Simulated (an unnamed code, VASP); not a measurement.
# Sn2C: VASP beside the unnamed code

Wanted: the spread between two codes on one cell, functional and k mesh. The cell is generated by rule, not measured, and may not be a known phase. The cell is taken from a series of runs on this material, whose earlier steps may have relaxed, scaled, displaced or heated it; both programs get it as it stands.

Calculated with the unnamed code; plane waves, with VASP 6.6.1 beside it; PBEsol.

The structure was built from a prototype and need not be the compound's stable phase.

**1. Set-up**

The structure is monoclinic, space group C2/m (No. 12). Conventional cell: a = 14.672 Å, b = 4.424 Å, c = 7.662 Å, α = 90.00°, β = 100.02°, γ = 90.00°. Nearest to C lie 8 Sn at 2.63 to 2.79 Å. C has 8 Sn at 2.63 to 2.79 Å nearest. Nearest to Sn lie 4 C at 2.63 to 2.69 Å. Nearest to Sn lie 4 C at 2.68 to 2.79 Å. Nearest to Sn lie 4 C at 2.73 to 2.79 Å. Sn has 4 C at 2.63 to 2.74 Å nearest. Farther neighbours are not listed.

**2. VASP: single point, PBEsol, pair 1**

With cell and atoms fixed, the geometry can't cause a difference; cores, projectors, grids and the points listed under the comparison can.

Lines of VASP's logs that name or quote its potential files are left out.

File INCAR:

```
SYSTEM = Sn2C
PREC = Accurate
ENCUT = 600
EDIFF = 1E-06
NELM = 120
ISMEAR = 1
SIGMA = 0.2
LREAL = .FALSE.
ALGO = Normal
GGA = PS
NBANDS = 79
LORBIT = 11
LWAVE = .FALSE.
LCHARG = .FALSE.
ISIF = 2
LASPH = .TRUE.
GGA_COMPAT = .FALSE.
KPAR = 2
```

File POSCAR:

```
Sn2C
1.0
    0.0000000000     -3.1280718686     -3.1280718686
    6.2561437372      3.1280718686     -3.1280718686
    3.1280718686     -6.2561437372      3.1280718686
C Sn
4 8
Direct
    0.7522010423      0.7588468748      0.4955979154
    0.4977989577      0.4911531252      0.0044020846
    0.2477989577      0.2411531252      0.5044020846
    0.0022010423      0.0088468748      0.9955979154
    0.1874943515      0.9373895118      0.6250112970
    0.9374992708      0.6874712564      0.1250014584
    0.6875056485      0.4376104882      0.6249887030
    0.4375007292      0.1875287436      0.1249985416
    0.0625056485      0.3126104882      0.8749887030
    0.8124992708      0.0624712564      0.3750014584
    0.5624943515      0.8123895118      0.8750112970
    0.3125007292      0.5625287436      0.3749985416
```

File KPOINTS:

```
Automatic mesh
0
Gamma
8 6 8
0 0 0
```

The projector-augmented-wave data sets are C and Sn_d (PBE family, release 64).

Started as:

```console
> mpirun -np 2 vasp_std
```

Numbers of over 12 decimals in the logs are rounded to 6 here.

Output:

```text
[banner, memory and clock lines left out]
running    2 mpi-ranks, on    1 nodes
 distrk:  each k-point on    1 cores,    2 groups
 distr:  one band on    1 cores,    1 groups

 POSCAR found type information on POSCAR C Sn
 POSCAR found :  2 types and      12 ions
|                                                                             |
|               ----> ADVICE to this user running VASP <----                  |
|                                                                             |
|     You enforced a specific xc type in the INCAR file but a different       |
|     [... a line on the potential file left out ...]
|     I HOPE YOU KNOW WHAT YOU ARE DOING!                                     |
|                                                                             |

 LDA part: xc-table for (Slater+PW92), standard interpolation
 POSCAR, INCAR and KPOINTS ok, starting setup
 FFT: planning ... GRIDC
 FFT: planning ... GRID_SOFT
 FFT: planning ... GRID
 WAVECAR not read
 entering main loop
       N       E                     dE             d eps       ncg     rms          rms(c)
DAV:   1     0.170791482724E+04    0.17079E+04   -0.63029E+04 19575   0.274E+03
DAV:   2     0.288079995600E+03   -0.14198E+04   -0.13792E+04 18012   0.799E+02
DAV:   3    -0.244399844224E+02   -0.31252E+03   -0.29747E+03 19266   0.263E+02
DAV:   4    -0.582164447672E+02   -0.33776E+02   -0.31840E+02 21940   0.804E+01
DAV:   5    -0.597993951926E+02   -0.15830E+01   -0.15395E+01 20859   0.166E+01    0.948E+00
DAV:   6    -0.568091366199E+02    0.29903E+01   -0.10395E+01 23583   0.134E+01    0.567E+00
DAV:   7    -0.565734898829E+02    0.23565E+00   -0.27656E+00 24750   0.669E+00    0.282E+00
DAV:   8    -0.565284734190E+02    0.45016E-01   -0.87768E-01 26260   0.297E+00    0.902E-01
DAV:   9    -0.564899788169E+02    0.38495E-01   -0.93896E-02 21925   0.134E+00    0.210E-01
DAV:  10    -0.564910859814E+02   -0.11072E-02   -0.15090E-02 24032   0.529E-01    0.103E-01
DAV:  11    -0.564912976146E+02   -0.21163E-03   -0.13207E-03 23690   0.238E-01    0.816E-02
DAV:  12    -0.564912174579E+02    0.80157E-04   -0.16087E-04 22575   0.682E-02    0.178E-02
DAV:  13    -0.564912130368E+02    0.44211E-05   -0.11167E-04 22242   0.504E-02    0.977E-03
DAV:  14    -0.564912115185E+02    0.15183E-05   -0.97046E-06 15939   0.178E-02    0.797E-03
DAV:  15    -0.564912099479E+02    0.15706E-05   -0.17063E-06 14101   0.607E-03    0.404E-03
DAV:  16    -0.564912093627E+02    0.58512E-06   -0.61579E-07 11317   0.688E-03
   1 F= -.56491209E+02 E0= -.56494382E+02  d E =0.951883E-02
```

From OUTCAR (step 2):

```text
ion  position               nearest neighbor table
   1  0.752  0.759  0.496-  10 2.63   6 2.68   5 2.69   5 2.69  12 2.73  12 2.73  11 2.74   7 2.79

  LATTYP: Found a base centered monoclinic cell.
 ALAT       =    14.6719575903
 B/A-ratio  =     0.3015113446
 C/A-ratio  =     0.5222329679
 COS(beta)  =    -0.1740776560

 Subroutine GETGRP returns: Found  4 space group operations
 (whereof  2 operations were pure point group operations)

The static configuration has the point symmetry C_1h.
 The point group associated with its full space group is C_2h.

 Found    114 irreducible k-points:

   k-points           NKPTS =    114   k-points in BZ     NKDIM =    114   number of bands    NBANDS=     79

   dimension x,y,z NGX =    36 NGY =   64 NGZ =   64
   dimension x,y,z NGXF=    72 NGYF=  128 NGZF=  128

   ENCUT  =  600.0 eV  44.10 Ry    6.64 a.u.   8.84 15.30 15.30*2*pi/ulx,y,z

   NELECT =     128.0000    total number of electrons

 k-points in reciprocal lattice and weights: Automatic mesh
   0.00000000  0.00000000  0.00000000       0.003
   0.12500000  0.00000000  0.00000000       0.010
   0.25000000  0.00000000  0.00000000       0.010
   0.37500000  0.00000000  0.00000000       0.010
   0.50000000  0.00000000  0.00000000       0.005
   0.00000000  0.16666667  0.00000000       0.005
   0.12500000  0.16666667 -0.00000000       0.010
   0.25000000  0.16666667 -0.00000000       0.010
   0.37500000  0.16666667 -0.00000000       0.010
[...]
0.00000000  0.33333333  0.50000000       0.005
   0.00000000  0.50000000  0.50000000       0.003

 average (electrostatic) potential at core
       1 -47.9940       2 -47.9940       3 -47.9908       4 -47.9908       5 -98.9423
       6 -98.9483       7 -98.9547       8 -98.9461       9 -98.9423      10 -98.9461
      11 -98.9547      12 -98.9483

 E-fermi :   8.0469

 k-point     1 :       0.0000    0.0000    0.0000
  band No.  band energies     occupation
    ...
     62       7.2609      2.00000
     63       7.3621      2.00001
     64       7.3807      2.00003
     65       7.6217      2.01041
     66       7.7293      2.04726
     67       8.3453     -0.05601
     68       8.3667     -0.04624
     69       8.6038     -0.00059
     70       8.6063     -0.00056
     71       9.1395     -0.00000
    ...

 k-point     2 :       0.1250    0.0000    0.0000
  band No.  band energies     occupation
    ...
     62       7.2273      2.00000
     63       7.2740      2.00000
     64       7.6094      2.00833
     65       7.6798      2.02620
     66       7.9035      1.93130
     67       8.4104     -0.02753
     68       8.6830     -0.00007
     69       8.7233     -0.00002
     70       8.8356     -0.00000
     71       9.7354     -0.00000
    ...

 k-point     3 :       0.2500    0.0000    0.0000
  band No.  band energies     occupation
    ...
     60       6.3669      2.00000
     61       6.7923      2.00000
     62       7.1612      2.00000
     63       7.3809      2.00003
     64       8.0833      0.69745
     65       8.2562     -0.05857
     66       8.3765     -0.04171
     67       8.6663     -0.00011
     68       9.0689     -0.00000
     69       9.2397     -0.00000
    ...

  Total       -0.3536080      0.0179107      0.0179107      0.0655335      0.1525123     -0.0655337
  in kB       -2.3137291      0.1171935      0.1171935      0.4287993      0.9979188     -0.4288001
  external PRESSURE =      -0.6931140 kB  Pullay stress =       0.0000000 kB

  energy-cutoff  :      600.00
  volume of cell :      244.86
      direct lattice vectors                 reciprocal lattice vectors
     0.000000000 -3.128071869 -3.128071869    -0.039960719 -0.119882156 -0.199803593
     6.256143737  3.128071869 -3.128071869     0.119882156  0.039960719 -0.039960719
     3.128071869 -6.256143737  3.128071869     0.079921437 -0.079921437  0.079921437

 POSITION                                       TOTAL-FORCE (eV/Angst)
 -----------------------------------------------------------------------------------
      6.29772     -3.07974     -3.17640         0.119683      0.138747     -0.138747
      3.08649     -0.04833     -3.07974        -0.119683     -0.138747      0.138747
      3.08649     -3.17640      0.04833        -0.128346     -0.142744      0.142744
      3.16965     -6.20782      3.07974         0.128346      0.142744     -0.142744
      7.81952     -1.56443     -1.56364        -0.024002     -0.014136      0.014136
      4.69193     -1.56413     -4.69201        -0.020979     -0.007012      0.007012
      4.69276     -4.69171     -1.56443         0.013969      0.013761     -0.013761
      1.56421     -1.56394     -1.56413        -0.016277     -0.004524      0.004524
      4.69276     -4.69171      1.56364         0.024002      0.014136     -0.014136
      1.56386     -4.69220     -1.56394         0.016277      0.004524     -0.004524
      7.81952     -4.69251     -1.56364        -0.013969     -0.013761      0.013761
      4.69228     -1.56394     -1.56413         0.020979      0.007012     -0.007012
 -----------------------------------------------------------------------------------
    total drift:                               -0.000000     -0.000000      0.000000

  FREE ENERGIE OF THE ION-ELECTRON SYSTEM (eV)
  ---------------------------------------------------
  free  energy   TOTEN  =       -56.4912093627 eV

  energy  without entropy=      -56.5007281961  energy(sigma->0) =      -56.49438231

 total charge
# of ion       s       p       d       tot
------------------------------------------
    1        1.011   1.090   0.000   2.101
    2        1.011   1.090   0.000   2.101
    3        1.011   1.090   0.000   2.101
    4        1.011   1.090   0.000   2.101
    5        1.284   0.910  10.011  12.204
    6        1.299   0.886  10.003  12.188
    7        1.305   0.877  10.001  12.183
    8        1.290   0.900  10.009  12.199
    9        1.284   0.910  10.011  12.204
   10        1.290   0.900  10.009  12.199
   11        1.305   0.877  10.001  12.183
   12        1.299   0.886  10.003  12.188
--------------------------------------------------
tot         14.400  11.507  80.048 105.955

[... 3 further parts left out ...]
```

The run ends at a pressure of -0.07 GPa, with forces up to 0.24 eV/Å.

**3. The unnamed code: single point, PBEsol, pair 1**

The unnamed code runs on its default PAW (the set named soft_2) files.

The same cell, functional, mesh and smearing now go to the unnamed code, which takes its cutoff from its data sets.

File input.yaml:

```yaml
crystal:
  lattice:
    - [0.0, -3.1280718686, -3.1280718686]
    - [6.2561437372, 3.1280718686, -3.1280718686]
    - [3.1280718686, -6.2561437372, 3.1280718686]
  atoms:
    - { symbol: C, position: [0.7522010423, 0.7588468748, 0.4955979154] }
    - { symbol: C, position: [0.4977989577, 0.4911531252, 0.0044020846] }
    - { symbol: C, position: [0.2477989577, 0.2411531252, 0.5044020846] }
    - { symbol: C, position: [0.0022010423, 0.0088468748, -0.0044020846] }
    - { symbol: Sn, position: [0.1874943515, 0.9373895118, 0.625011297] }
    - { symbol: Sn, position: [0.9374992708, 0.6874712564, 0.1250014584] }
    - { symbol: Sn, position: [0.6875056485, 0.4376104882, 0.624988703] }
    - { symbol: Sn, position: [0.4375007292, 0.1875287436, 0.1249985416] }
    - { symbol: Sn, position: [0.0625056485, 0.3126104882, 0.874988703] }
    - { symbol: Sn, position: [0.8124992708, 0.0624712564, 0.3750014584] }
    - { symbol: Sn, position: [0.5624943515, 0.8123895118, 0.875011297] }
    - { symbol: Sn, position: [0.3125007292, 0.5625287436, 0.3749985416] }
kpoints:
  mp_grid: { grid: [8, 6, 8] }
hamiltonian:
  xc: pbesol
scf:
  occupations: { method: methfessel_paxton, width: 0.2 }
output:
  forces: true
  stress: true
  eigenvalues: true
```

Started as:

```console
> dft run input.yaml --threads 4 --pin off --max-ram 7168MiB --backend cpu --events-out ev --progress --plain --runs-dir out
```

Output:

```text
Engine: dft, aarch64-unknown-linux-gnu
Pseudopotentials: kind: paw
Pseudopotential: C, paw, valence charge 4, recommended cutoff 420 eV (normal), C.paw
Pseudopotential: Sn, paw, valence charge 14, recommended cutoff 420 eV (normal), Sn.paw
Functional definition: PBEsol
  exchange = pbesol_x
  correlation = pbesol_c
Crystal: 12 atoms, lattice volume = 244.861 Å³
Basis set: ecut = 420 eV, 4831 PW (Γ), exchange–correlation on 60×108×108 points (8 copies of the dense FFT grid, shifted against one another)
Bands: 77, of which v1, the nominal top of the filled ones, is band 64 counted from 1 (63 counted from 0)
Symmetry: 4 space group operations
Space group: C2/m (ITA 12), of the structure as read, at distance tolerance 6.3e-5 Å
k-points: 114 of 384
Non-local potential: C, projectors of the file, l = 0: 2, l = 1: 2, l = 2: 1
Non-local potential: Sn, projectors of the file, l = 0: 2, l = 1: 2, l = 2: 2, l = 3: 2
PAW form: soft (Blöchl's): semilocal exchange-correlation on the pseudo side does not see the compensation charge
PAW frozen core: C, regenerated for the run's functional, and the local potential with it (the file was generated under x = pbe(κ = 0.804, μ = 0.219515), c = pbe(β = 0.066725))
PAW frozen core: Sn, regenerated for the run's functional, and the local potential with it (the file was generated under x = pbe(κ = 0.804, μ = 0.219515), c = pbe(β = 0.066725))
PAW one-centre angular grid: C, 110 points (default); XC on 64 Gauss nodes
PAW one-centre angular grid: Sn, 590 points (default); XC on 64 Gauss nodes
Initial density: superposition of atomic densities (neutral atoms: chi_scale 0, normalization atom), corrected by the library's trained network
Initial wavefunctions: pseudopotential atomic-orbital guess
Functional: x = pbesol(κ = 0.804, μ = 0.123457), c = pbesol(β = 0.046)
SCF iter   1: F=—  HF=-48568.915534 eV  |F-HF|=—  |Δ(HF+E_count)|=         —  Δρ=1.17e-2  dr2=5.91e-1  ethr=1.77e-3  ⟨swp⟩=5.9  Hψ=34028  notcnv=0
preconditioner: auto → Kerker (q_TF=auto, 2.449 Å⁻¹)  [metal: Δε(μ)=0.001 eV  Ē_g=17.368 eV  σ=0.200 eV  W_gap=0.00  n_scr=58 (ndim 8)  ℏωp=26.8 eV  f_vac=0.000  D(μ)=2.65/eV (n_scr^D=8)]
SCF iter   2: F=—  HF=-48568.825808 eV  |F-HF|=—  |Δ(HF+E_count)|=   8.97e-2  S|Δr|=    0.00e0  Δρ=5.98e-3  dr2=1.65e-1  ethr=4.62e-4  ⟨swp⟩=1.0  Hψ=10146  notcnv=0
SCF iter   3: F=—  HF=-48568.794127 eV  |F-HF|=—  |Δ(HF+E_count)|=   3.17e-2  S|Δr|=    0.00e0  Δρ=7.31e-4  dr2=1.13e-3  ethr=1.29e-4  ⟨swp⟩=2.0  Hψ=10518  notcnv=0
SCF iter   4: F=—  HF=-48568.793945 eV  |F-HF|=—  |Δ(HF+E_count)|=   1.82e-4  S|Δr|=    0.00e0  Δρ=2.15e-4  dr2=1.87e-4  ethr=8.86e-7  ⟨swp⟩=2.0  Hψ=11317  notcnv=0
SCF iter   5: F=—  HF=-48568.793918 eV  |F-HF|=—  |Δ(HF+E_count)|=   2.70e-5  S|Δr|=    0.00e0  Δρ=5.76e-5  dr2=1.91e-5  ethr=1.46e-7  ⟨swp⟩=2.0  Hψ=11036  notcnv=0
SCF iter   6: F=—  HF=-48568.793889 eV  |F-HF|=—  |Δ(HF+E_count)|=   2.83e-5  S|Δr|=    0.00e0  Δρ=2.16e-5  dr2=2.16e-6  ethr=1.49e-8  ⟨swp⟩=2.2  Hψ=15836  notcnv=0  defer=4
SCF iter   7: F=—  HF=-48568.793889 eV  |F-HF|=—  |Δ(HF+E_count)|=   5.44e-7  S|Δr|=    0.00e0  Δρ=6.22e-6  dr2=1.20e-7  ethr=1.69e-9  ⟨swp⟩=2.0  Hψ=15765  notcnv=0  defer=4
SCF iter   8: F=-48568.793889 eV  HF=-48568.793889 eV  |F-HF|=3.64e-11  |Δ(HF+E_count)|=   6.29e-9  S|Δr|=    0.00e0  Δρ=1.31e-6  dr2=3.48e-9  ethr=7.81e-11  ⟨swp⟩=9.9  Hψ=31782  notcnv=0
SCF 1 converged in 8 iterations: F = -48568.793889 eV  dr2 = 3.48e-9
  greatest PAW one-centre occupation: 0.992 electrons in one spin orbital (limit 2), on the Sn atom at site 9 (counted from 0), in its partial waves of l = 2
SCF converged after 8 iterations
Stability not checked: this state was not tested for a lower state beside it, because cold or Methfessel-Paxton smearing, or corrected tetrahedra, fill the levels in a way that the test cannot read (fill_not_monotonic; see scf.lower_state_search)
Free energy (F): -48568.793889 eV
Harris-Foulkes:  -48568.793889 eV  (|F-HF|=3.64e-11)
Internal energy: -48568.803404 eV  (E = F + TS)
E sigma→0 (E₀):  -48568.796268 eV
Entropy (-TS):   0.009515 eV (0.793 meV/atom)
Fermi energy:    10.838220 eV
Step filling:    the computed levels leave a gap of 0.0107 eV = 0.1 smearing widths at the electron count; against every level under it full and every level over it empty, smearing changes F+E_penalty+E_count by +1.650 meV and its σ→0 estimate by -0.728 meV
--- Per-component energies (eV) ---
  E_band       = -600.430805
  E_kinetic    = 1806.886402
  E_local      = -7043.399878  (includes V_loc(G=0)·N_el)
  E_nonlocal   = -132.959509
  E_hartree    = 4305.353547
  E_xc         = -3222.217211
  E_vxc        = -1007.605645  (∫ρ·V_xc dr)
  E_paw        = -32882.042610  (= ΣΔE_a)
  E_vpaw       = -2834.056831  (= ΣTr[D̂ρ^β])
  E_aug_tail   = 0.000005  (compensation charges beyond the density's cutoff)
  E_ewald      = -11402.787270
  E_core_change = 2.363120  (= ΣΔE_core)
  E_smearing   = 0.009515  (= −TS)
  E_closure    = -0.000000  (closes the sum)
  Σ components = -48568.793889   (vs F -48568.793889, Δ=0.00e0)
--- Forces (eV/Å), atoms counted from 1 ---
  atom   1  C      0.12080713     0.14054367    -0.14054367
  atom   2  C     -0.12080713    -0.14054367     0.14054367
  atom   3  C     -0.12948652    -0.14455784     0.14455784
  atom   4  C      0.12948652     0.14455784    -0.14455784
  atom   5  Sn    -0.02297129    -0.01339630     0.01339630
  atom   6  Sn    -0.02078096    -0.00836343     0.00836343
  atom   7  Sn     0.01293629     0.01307942    -0.01307942
  atom   8  Sn    -0.01642771    -0.00310858     0.00310858
  atom   9  Sn     0.02297129     0.01339630    -0.01339630
  atom  10  Sn     0.01642771     0.00310858    -0.00310858
  atom  11  Sn    -0.01293629    -0.01307942     0.01307942
  atom  12  Sn     0.02078096     0.00836343    -0.00836343
  max |Σ_I F_I| component: 3.47e-18 eV/Å
--- Stress (GPa, compression-positive) ---
       -0.257159       0.042348      -0.042348
        0.042348      -0.010440       0.100958
       -0.042348       0.100958      -0.010440
  P = ⅓ Tr σ = -0.0927 GPa (-0.927 kbar)
--- Band table (eV; the first three rows and the last of 114) ---
  k-point 0: bands = [... 60 lower, 9.0103, 10.0527, 10.1548, 10.1735, 10.4121, 10.5206, 11.1369, 11.1583, ... 9 higher]
  k-point 1: bands = [... 60 lower, 9.0894, 9.7513, 10.2364, 10.2964, 10.3844, 10.8506, 11.1378, 11.1517, ... 9 higher]
  k-point 2: bands = [... 60 lower, 9.0366, 9.4119, 10.3035, 10.5523, 10.5708, 11.1529, 11.1798, 11.4963, ... 9 higher]
  k-point 113: bands = [... 60 lower, 9.0112, 9.0798, 10.2756, 10.3560, 11.6289, 11.7692, 12.2533, 12.3472, ... 9 higher]
```

Run time: 29 s. Hardware: 4 threads of Arm Neoverse V2, shared host; peak memory 1.7 GiB.

The run ends at a pressure of -0.09 GPa, with forces up to 0.24 eV/Å.

**4. Differences**

Known differences besides the potentials themselves: the cutoff is 420 eV in the unnamed code and 600 eV in VASP; the unnamed code makes its cores anew for this functional, VASP keeps those of its PBE data sets. Total energies have different zeros and are not compared.

Compared:

```
      quantity  unnamed  VASP  difference
pressure (GPa)   -0.09  -0.07       -0.02
```

Forces on 7 of the 12 atoms, those with the largest forces and the largest differences (eV/Å; atoms numbered as in POSCAR):

```
atom        unnamed x, y, z           VASP x, y, z
  C1   0.121, 0.141, -0.141   0.120, 0.139, -0.139
  C2  -0.121, -0.141, 0.141  -0.120, -0.139, 0.139
  C3  -0.129, -0.145, 0.145  -0.128, -0.143, 0.143
  C4   0.129, 0.145, -0.145   0.128, 0.143, -0.143
 Sn5  -0.023, -0.013, 0.013  -0.024, -0.014, 0.014
 Sn9   0.023, 0.013, -0.013   0.024, 0.014, -0.014
Sn11  -0.013, -0.013, 0.013  -0.014, -0.014, 0.014
```

The forces differ by 1.2 meV/Å r.m.s., which is 1.6 % of the r.m.s. force of 0.079 eV/Å (both taken over all components).

[end of part 1 of 2]

[Lines on the potential files, build, host, timing and source positions are cut from VASP's logs without a mark.]

[Logs are printed without paths, hosts, clocks, repeated set-up lines and the standing remarks that a program may print on its own settings, such as how far it seeks lower states.]

[Hosts, paths, dates, database ids (printed as entryN), source tags and the programs' standing remarks are cut or masked in the printed files.]

[VASP runs that did not converge can be left out without a line of their own.]
